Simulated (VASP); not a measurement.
Given:

```yaml
crystal:
  lattice:
    - [1.74613, -3.02439, 0.00000]
    - [1.74613, 3.02439, 0.00000]
    - [0.00000, 0.00000, 13.97613]
  atoms:
    - { symbol: Te, position: [0.33333, 0.66667, 0.87932] }
    - { symbol: Te, position: [0.66667, 0.33333, 0.37932] }
    - { symbol: Te, position: [0.66667, 0.33333, 0.12068] }
    - { symbol: Te, position: [0.33333, 0.66667, 0.62068] }
    - { symbol: Mo, position: [0.33333, 0.66667, 0.25000] }
    - { symbol: Mo, position: [0.66667, 0.33333, 0.75000] }
```

Level of theory: PBEsol GGA, VASP's PBE PAW potentials (set 64) (plane waves; VASP). Numerical set-up: 480 eV cut-off, 12×12×4 Γ-centred mesh, Gaussian smearing of 0.050 eV, potentials Te Mo_sv.

Without a dispersion term in the relaxation, distances and binding between the weakly bound layers, chains or molecules are unreliable, and so is what depends on them. Unless said otherwise, spin-orbit coupling is left out, though it shifts the bands of the heavy elements here.

Each row applies one change to this cell, which was relaxed at other settings and keeps the small stress of the first row; at a fixed cut-off the stress holds a Pulay part, so it need not integrate to ΔE exactly. Stress is in GPa, positive when the cell is compressed; gaps are those on the k-mesh, and 0.00 means metallic.

```tsv
change	ΔE (meV/atom)	σxx	σyy	σzz	largest shear component, with its sign (GPa)	largest force (eV/Å)	gap (eV)
none	0.0	0.13	0.13	0.12	0.00	0.005	0.75
isotropic strain of +1.0 % with the ions relaxed	2.4	-1.51	-1.51	-0.42	0.00	0.001	0.78
isotropic strain of -1.0 % with the ions relaxed	3.9	1.97	1.97	0.79	0.00	0.004	0.72
isotropic strain of +1.5 % with the ions relaxed	?	?	?	?	?	?	?
isotropic strain of -1.5 % with the ions relaxed	8.4	2.99	2.99	1.25	0.00	0.005	0.68
isotropic strain of +2.0 % with the ions relaxed	10.4	-2.96	-2.96	-0.75	0.00	0.003	0.80
isotropic strain of -2.0 % with the ions relaxed	?	?	?	?	?	?	?
isotropic strain of +2.5 % with the ions relaxed	16.2	-3.62	-3.62	-0.86	0.00	0.003	0.77
isotropic strain of -2.5 % with the ions relaxed	23.4	5.30	5.30	2.52	0.00	0.001	0.57
isotropic strain of +3.0 % with the ions relaxed	23.3	-4.23	-4.23	-0.92	0.00	0.000	0.71
isotropic strain of -3.0 % with the ions relaxed	34.2	6.58	6.58	3.30	0.00	0.001	0.49
```

Task: What belongs in the gaps?

Result: 
- isotropic strain of +1.5 % with the ions relaxed, ΔE (meV/atom): 5.8
- isotropic strain of +1.5 % with the ions relaxed, σxx: -2.25
- isotropic strain of +1.5 % with the ions relaxed, σyy: -2.25
- isotropic strain of +1.5 % with the ions relaxed, σzz: -0.59
- isotropic strain of +1.5 % with the ions relaxed, largest shear component, with its sign (GPa): 0.00
- isotropic strain of +1.5 % with the ions relaxed, largest force (eV/Å): 0.001
- isotropic strain of +1.5 % with the ions relaxed, gap (eV): 0.79
- isotropic strain of -2.0 % with the ions relaxed, ΔE (meV/atom): 14.9
- isotropic strain of -2.0 % with the ions relaxed, σxx: 4.11
- isotropic strain of -2.0 % with the ions relaxed, σyy: 4.11
- isotropic strain of -2.0 % with the ions relaxed, σzz: 1.85
- isotropic strain of -2.0 % with the ions relaxed, largest shear component, with its sign (GPa): 0.00
- isotropic strain of -2.0 % with the ions relaxed, largest force (eV/Å): 0.002
- isotropic strain of -2.0 % with the ions relaxed, gap (eV): 0.64

Failed runs are left out, and for metals the shear rows, which the mesh's noise covers.

The compound is MoTe2 in the 2H layered structure.
